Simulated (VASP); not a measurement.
VASP 6.6.1 run: LaAs

INCAR

```
SIGMA = 0.2
EDIFF = 1E-7
LREAL = .FALSE.
IBRION = -1
PREC = Accurate
ISMEAR = 1
LWAVE = .FALSE.
LCHARG = .FALSE.
LASPH = .TRUE.
ENCUT = 520
NELM = 120
GGA = CA
NBANDS = 15
NSW = 0
ISIF = 2
```

KPOINTS

```
KPOINTS created by Atomic Simulation Environment
0
Gamma
6 6 6
0 0 0
```

POSCAR

```
La As
 1.0000000000000000
    -0.0000000000000000    3.4001315533467720    3.4001315533467720
     3.4001315533467720    0.0000000000000000    3.4001315533467720
     3.4001315533467720    3.4001315533467720    0.0000000000000000
 La  As
   1   1
Cartesian
  0.0000000000000000  0.0000000000000000 -0.0000000000000000
  1.7000657766733860  1.7000657766733860  1.7000657766733860
```

The recommended LDA PAW datasets give the neutral cell 16 valence electrons.

Command

```
mpirun -np 1 vasp_std
```

Predict the outcome of this run.

It converged. Results: gap between bands v and c on the k mesh 1.35 eV; least direct gap on the k mesh 1.35 eV; pressure -2.6 GPa. Band v is the last that the valence electrons fill when counted band by band, and c is the next.

OSZICAR

```
N       E                     dE             d eps       ncg     rms          rms(c)
DAV:   1     0.136964714601E+03    0.13696E+03   -0.56361E+03   480   0.127E+03
DAV:   2     0.382327115949E+01   -0.13314E+03   -0.12263E+03   638   0.187E+02
DAV:   3    -0.126973145260E+02   -0.16521E+02   -0.16091E+02   655   0.109E+02
DAV:   4    -0.136156895086E+02   -0.91837E+00   -0.91484E+00   896   0.195E+01
DAV:   5    -0.136340676321E+02   -0.18378E-01   -0.18367E-01   638   0.293E+00    0.391E+00
DAV:   6    -0.129253163131E+02    0.70875E+00   -0.20476E+00   734   0.539E+00    0.213E+00
DAV:   7    -0.128309049712E+02    0.94411E-01   -0.27832E-01   866   0.255E+00    0.957E-01
DAV:   8    -0.128225140117E+02    0.83910E-02   -0.34032E-02   936   0.159E+00    0.240E-01
DAV:   9    -0.128223758609E+02    0.13815E-03   -0.10728E-02   899   0.956E-01    0.112E-01
DAV:  10    -0.128221015548E+02    0.27431E-03   -0.23756E-03   765   0.288E-01    0.573E-02
DAV:  11    -0.128221608242E+02   -0.59269E-04   -0.12765E-04   806   0.799E-02    0.110E-02
DAV:  12    -0.128221564343E+02    0.43899E-05   -0.33345E-05   907   0.556E-02    0.476E-03
DAV:  13    -0.128221570957E+02   -0.66137E-06   -0.18810E-06   718   0.105E-02    0.162E-03
DAV:  14    -0.128221570474E+02    0.48207E-07   -0.25927E-07   701   0.256E-03
   1 F= -.12822157E+02 E0= -.12823091E+02  d E =0.280085E-02
```

On sound settings LDA gives a gap of 1.35 eV on its mesh and a pressure of -2.6 GPa for the intended cell.

Cost: the VASP run behind this (2 atoms in its input) took 26 s (wall time) on one MPI rank of Intel Xeon Platinum 8488C. The host was shared, so the time is rough.
